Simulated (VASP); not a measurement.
# CdO (CdO (001), 5 units) in VASP: single point with PBE

Aim: the single point of CdO (CdO (001), 5 units) with PBE.

Everything below comes from runs of VASP 6.6.1. Logs are shortened: lines on timing, memory, paths and dates and some standing lists are left out, and cuts for length are marked.

## (1) The cell of the first run

The cell holds a slab with vacuum, 10 atoms: a = 3.323 Å, b = 3.323 Å, c = 27.400 Å, α = 90.00°, β = 90.00°, γ = 90.00°.

## (2) Single point, PBE

Contents of INCAR:

```
PREC     = Accurate       # precision mode
ENCUT    = 520            # plane-wave cutoff, eV
EDIFF    = 1E-6           # SCF threshold, eV
ISMEAR   = -1             # smearing method
SIGMA    = 0.03           # smearing width, eV
LREAL    = F              # projectors in reciprocal space
LASPH    = T              # aspherical terms in the spheres
NELM     = 80             # most SCF steps
ALGO     = Normal         # electronic algorithm
ISIF     = 2              # what is computed and relaxed
LWAVE    = F              # write WAVECAR
LCHARG   = F              # write CHGCAR
LDIPOL   = T            
IDIPOL   = 3            
DIPOL    = 0.5 0.5 0.500
GGA      = PE             # functional
NBANDS   = 56             # bands
EFIELD   = 0.05
```

Contents of KPOINTS:

```
Automatic mesh
0
Gamma
  10 10 1
```

Contents of POSCAR:

```
CdO
1.0
    3.3234018700      0.0000000000      0.0000000000
    0.0000000000      3.3234018700      0.0000000000
    0.0000000000      0.0000000000     27.4000000000
Cd O
5 5
Direct
    0.5000000000      0.5000000000      0.3238560669
    0.0000000000      0.0000000000      0.4114348030
    0.5000000000      0.5000000000      0.4999663046
    0.0000000000      0.0000000000      0.5885093037
    0.5000000000      0.5000000000      0.6760272480
    0.0000000000      0.0000000000      0.3234998022
    0.5000000000      0.5000000000      0.4116509626
    0.0000000000      0.0000000000      0.5000348315
    0.5000000000      0.5000000000      0.5884022450
    0.0000000000      0.0000000000      0.6766184325
```

Potentials or basis: VASP PAW PBE potentials, release 64 (Cd, O).

Launch:

```sh
cat potpaw_PBE.64/Cd/POTCAR potpaw_PBE.64/O/POTCAR > POTCAR
mpirun -np 1 vasp_std > vasp.out
```

OUTCAR:

```text
PREC = Accurate
   ENCUT = 520
   EDIFF = 1E-6
   ISMEAR = -1
   LREAL = F
   LASPH = T
   NELM = 80
   ISIF = 2
   GGA = PE

 ion  position               nearest neighbor table
   1  0.500  0.500  0.324-   6 2.35   6 2.35   6 2.35   6 2.35   7 2.41   2 3.36   2 3.36   2 3.36
                             2 3.36
   2  0.000  0.000  0.411-   7 2.35   7 2.35   7 2.35   7 2.35   6 2.41   8 2.43   1 3.36   1 3.36
                             1 3.36   1 3.36   3 3.38   3 3.38   3 3.38   3 3.38
   3  0.500  0.500  0.500-   8 2.35   8 2.35   8 2.35   8 2.35   7 2.42   9 2.42   2 3.38   2 3.38
                             2 3.38   2 3.38   4 3.38   4 3.38   4 3.38   4 3.38
   4  0.000  0.000  0.589-   9 2.35   9 2.35   9 2.35   9 2.35  10 2.41   8 2.42   5 3.36   5 3.36
                             5 3.36   5 3.36   3 3.38   3 3.38   3 3.38   3 3.38
   5  0.500  0.500  0.676-  10 2.35  10 2.35  10 2.35  10 2.35   9 2.40   4 3.36   4 3.36   4 3.36
                             4 3.36
   6  0.000  0.000  0.323-   1 2.35   1 2.35   1 2.35   1 2.35   2 2.41
   7  0.500  0.500  0.412-   2 2.35   2 2.35   2 2.35   2 2.35   1 2.41   3 2.42
   8  0.000  0.000  0.500-   3 2.35   3 2.35   3 2.35   3 2.35   4 2.42   2 2.43
   9  0.500  0.500  0.588-   4 2.35   4 2.35   4 2.35   4 2.35   5 2.40   3 2.42
  10  0.000  0.000  0.677-   5 2.35   5 2.35   5 2.35   5 2.35   4 2.41

  LATTYP: Found a simple tetragonal cell.
 ALAT       =     3.3234018700
 C/A-ratio  =     8.2445641760

  Lattice vectors:

 A1 = (   3.3234018700,   0.0000000000,   0.0000000000)
 A2 = (   0.0000000000,   3.3234018700,   0.0000000000)
 A3 = (   0.0000000000,   0.0000000000,  27.4000000000)

Analysis of symmetry for initial positions (statically):
=====================================================================
 Subroutine PRICEL returns:
 Original cell was already a primitive cell.

 Routine SETGRP: Setting up the symmetry group for a
 simple tetragonal supercell.

 Subroutine GETGRP returns: Found  8 space group operations
 (whereof  8 operations were pure point group operations)
 out of a pool of 16 trial point group operations.

The static configuration has the point symmetry C_4v.

Analysis of symmetry for dynamics (positions and initial velocities):
=====================================================================
 An external electric field (EFIELD) may reduce the allowed symmetry operations
 Subroutine PRICEL returns:
 Original cell was already a primitive cell.

 Routine SETGRP: Setting up the symmetry group for a
 simple tetragonal supercell.

 Subroutine GETGRP returns: Found  8 space group operations
 (whereof  8 operations were pure point group operations)
 out of a pool of 16 trial point group operations.

The dynamic configuration has the point symmetry C_4v.

 Subroutine INISYM returns: Found  8 space group operations
 (whereof  8 operations are pure point group operations),
 and found     1 'primitive' translations

----------------------------------------------------------------------------------------

                                     Primitive cell

  volume of cell :     302.6330

  direct lattice vectors                    reciprocal lattice vectors
     3.323401870  0.000000000  0.000000000     0.300896503  0.000000000  0.000000000
     0.000000000  3.323401870  0.000000000     0.000000000  0.300896503  0.000000000
     0.000000000  0.000000000 27.400000000     0.000000000  0.000000000  0.036496350

  length of vectors
     3.323401870  3.323401870 27.400000000     0.300896503  0.300896503  0.036496350

  position of ions in fractional coordinates (direct lattice)
     0.500000000  0.500000000  0.323856067
     0.000000000  0.000000000  0.411434803
     0.500000000  0.500000000  0.499966305
     0.000000000  0.000000000  0.588509304
     0.500000000  0.500000000  0.676027248
     0.000000000  0.000000000  0.323499802
     0.500000000  0.500000000  0.411650963
     0.000000000  0.000000000  0.500034832
     0.500000000  0.500000000  0.588402245
     0.000000000  0.000000000  0.676618432

  ion indices of the primitive-cell ions
   primitive index   ion index
                 1           1
                 2           2
                 3           3
                 4           4
                 5           5
                 6           6
                 7           7
                 8           8
                 9           9
                10          10

----------------------------------------------------------------------------------------

 KPOINTS: Automatic mesh

Automatic generation of k-mesh.
 Grid dimensions read from file:
 generate k-points for:   10   10    1

 Generating k-lattice:

  Cartesian coordinates                     Fractional coordinates (reciprocal lattice)
     0.030089650  0.000000000  0.000000000     0.100000000  0.000000000  0.000000000
     0.000000000  0.030089650  0.000000000     0.000000000  0.100000000  0.000000000
     0.000000000  0.000000000  0.036496350     0.000000000  0.000000000  1.000000000

  Length of vectors
     0.030089650  0.030089650  0.036496350

  Shift w.r.t. Gamma in fractional coordinates (k-lattice)
     0.000000000  0.000000000  0.000000000

 Subroutine IBZKPT returns following result:
 ===========================================

 Found     21 irreducible k-points:

 Following reciprocal coordinates:
            Coordinates               Weight
  0.000000  0.000000  0.000000      1.000000
  0.100000  0.000000  0.000000      4.000000
  0.200000  0.000000  0.000000      4.000000
  0.300000  0.000000  0.000000      4.000000
  0.400000  0.000000  0.000000      4.000000
  0.500000  0.000000  0.000000      2.000000
[... 13 lines left out ...]
  0.500000  0.400000  0.000000      4.000000
  0.500000  0.500000  0.000000      1.000000
   k-points           NKPTS =     21   k-points in BZ     NKDIM =     21   number of bands    NBANDS=     56
   number of dos      NEDOS =    301   number of ions     NIONS =     10
   total plane-waves  NPLWV = 164640
   dimension x,y,z NGX =    28 NGY =   28 NGZ =  210
   dimension x,y,z NGXF=    56 NGYF=   56 NGZF=  420
   ions per type =               5   5
   NGX,Y,Z   is equivalent  to a cutoff of  14.01, 14.01, 12.74 a.u.
   NGXF,Y,Z  is equivalent  to a cutoff of  28.01, 28.01, 25.48 a.u.
 SYSTEM =  unknown system
   PREC   = accura    normal or accurate (medium, high low for compatibility)
   ISTART =      0    job   : 0-new  1-cont  2-samecut
   ICHARG =      2    charge: 1-file 2-atom 10-const
   ISPIN  =      1    spin polarized calculation?
   LNONCOLLINEAR =      F non collinear calculations
   LSORBIT =      F    spin-orbit coupling
   LASPH  =      T    aspherical Exc in radial PAW
   ENCUT  =  520.0 eV  38.22 Ry    6.18 a.u.   6.18  6.18 50.95*2*pi/ulx,y,z
   NELM   =     80;   NELMIN=  2; NELMDL= -5     # of ELM steps
   EDIFF  = 0.1E-05   stopping-criterion for ELM
   LREAL  =      F    real-space projection
   EDIFFG = 0.1E-04   stopping-criterion for IOM
   NSW    =      0    number of steps for IOM
   IBRION =     -1    ionic relax: 0-MD 1-quasi-New 2-CG
   NFREE  =      0    steps in history (QN), initial steepest desc. (CG)
   ISIF   =      2    stress and relaxation
   ISYM   =      2    0-nonsym 1-usesym 2-fastsym
   POTIM  = 0.5000    time-step for ionic-motion
   TEBEG  =    0.0;   TEEND  =   0.0 temperature during run
   PSTRESS=    0.0 pullay stress
   NELECT =      90.0000    total number of electrons
   NUPDOWN=      -1.0000    fix difference up-down
   EMIN   =  10.00;   EMAX   =-10.00  energy-range for DOS
   EFERMI =   0.00;   METHOD = LEGACY
   ISMEAR =    -1;   SIGMA  =   0.03  broadening in eV -4-tet -1-fermi 0-gaus
   EFERMI_NEDOS =   21; number of points for ismear=-14 and -15
   IALGO  =     38    algorithm
   IMIX   =      4    mixing-type and parameters
     AMIX     =   0.40;   BMIX     =  1.00
     AMIX_MAG =   1.60;   BMIX_MAG =  1.00
  volume/ion in A,a.u.               =      30.26       204.23
  Fermi-wavevector in a.u.,A,eV,Ry     =   1.092740  2.064979 16.246459  1.194081
  Thomas-Fermi vector in A             =   2.229012
   LORBIT       =      0    0 simple, 1 ext, 2 COOP (PROOUT), +10 PAW based schemes
   GGA     = PE    functional components
   LHFCALC =     F    Hartree Fock is set to
   AEXX    =    0.0000 exact exchange contribution
   IVDW    =     0    specifies the selected vdW correction
   LEPSILON=     F    determine dielectric tensor
   LRPA    =     F    only Hartree local field effects (RPA)
 non-spin polarized calculation
  energy-cutoff  :      520.00
  volume of cell :      302.63
 maximum number of plane-waves:      8204
 NGX is ok and might be reduce to    28
   NGX = 13   NGY = 13   NGZ =101

 dipolmoment           0.000000      0.000000     -0.029243 electrons x Angstroem

 number of electron      90.0000049 magnetization

 dipolmoment           0.000000      0.000000      0.037452 electrons x Angstroem

 Free energy of the ion-electron system (eV)
  ---------------------------------------------------
  ext. energy  EPLUGINS =         0.00000000
  ---------------------------------------------------
  free energy    TOTEN  =       -37.94441160 eV

  energy without entropy =      -37.94243429  energy(sigma->0) =      -37.94342295

 E-fermi :  -1.8312     XC(G=0):  -5.6311

 val. band max:       -1.8767112089   @ k =   0.5000   0.0000   0.0000
 cond. band min:      -1.4839219285   @ k =   0.1000   0.0000   0.0000
 fundamental gap:      0.3927892805
 Fermi energy:        -1.8312043962

 k-point     1 :       0.0000    0.0000    0.0000
  band No.  band energies     occupation
      1     -19.0311      2.00000
      2     -18.8598      2.00000
      3     -18.6476      2.00000
      4     -18.5042      2.00000
      5     -18.4834      2.00000
      6      -9.1204      2.00000
[... 1228 lines left out ...]
     55       6.9355      0.00000
     56       6.9355      0.00000

------------------------ aborting loop because EDIFF is reached ----------------------------------------

 vacuum level on the upper side and lower side of the slab       (xc-potential included)        -0.783        -0.050

  FORCE on cell =-STRESS in cart. coord.  units (eV):
  Direction    XX          YY          ZZ          XY          YZ          ZX
  --------------------------------------------------------------------------------------
  -------------------------------------------------------------------------------------
  Total       -0.0015688     -0.0015688      0.9329823      0.0000000      0.0000000      0.0000000
  in kB       -0.0083054     -0.0083054      4.9393263      0.0000000      0.0000000      0.0000000
  external PRESSURE =       1.6409051 kB  Pullay stress =       0.0000000 kB

 VOLUME and BASIS-vectors are now :
 -----------------------------------------------------------------------------
  energy-cutoff  :      520.00
  volume of cell :      302.63
      direct lattice vectors                 reciprocal lattice vectors
     3.323401870  0.000000000  0.000000000     0.300896503  0.000000000  0.000000000
     0.000000000  3.323401870  0.000000000     0.000000000  0.300896503  0.000000000
     0.000000000  0.000000000 27.400000000     0.000000000  0.000000000  0.036496350

 POSITION                                       TOTAL-FORCE (eV/Angst)
 -----------------------------------------------------------------------------------
      1.66170      1.66170      8.87366         0.000000      0.000000     -0.051173
      0.00000      0.00000     11.27331        -0.000000      0.000000      0.003944
      1.66170      1.66170     13.69908         0.000000      0.000000      0.000091
      0.00000      0.00000     16.12515         0.000000     -0.000000     -0.004847
      1.66170      1.66170     18.52315         0.000000      0.000000      0.051318
      0.00000      0.00000      8.86389         0.000000      0.000000     -0.040799
      1.66170      1.66170     11.27924         0.000000      0.000000      0.009549
      0.00000      0.00000     13.70095        -0.000000     -0.000000     -0.000245
      1.66170      1.66170     16.12222         0.000000      0.000000     -0.010364
      0.00000      0.00000     18.53935         0.000000     -0.000000      0.042527
 -----------------------------------------------------------------------------------
    total drift:                                0.000000      0.000000      0.000099

  FREE ENERGIE OF THE ION-ELECTRON SYSTEM (eV)
  ---------------------------------------------------
  free  energy   TOTEN  =       -37.9444116022 eV

  energy  without entropy=      -37.9424342895  energy(sigma->0) =      -37.94342295

 vacuum level on the upper side and lower side of the slab         2.178         2.914
```

It took 7.3 min on 1 thread of AMD EPYC 9R45 (Zen 5), shared host; peak memory 0.53 GiB.

Results:

| Property | Result |
| --- | --- |
| Free energy | -37.9444 eV |
| Largest force | 0.051 eV/Å |
| Band gap on the k mesh | zero (band 45 reaches -1.88 eV, above the bottom of band 46 at -2.17 eV) |

Forces in eV/Å, atoms in the order of the input:
```
Cd   0.000  0.000 -0.051
Cd   0.000  0.000  0.004
Cd   0.000  0.000  0.000
Cd   0.000  0.000 -0.005
Cd   0.000  0.000  0.051
O    0.000  0.000 -0.041
O    0.000  0.000  0.010
O    0.000  0.000  0.000
O    0.000  0.000 -0.010
O    0.000  0.000  0.043
```
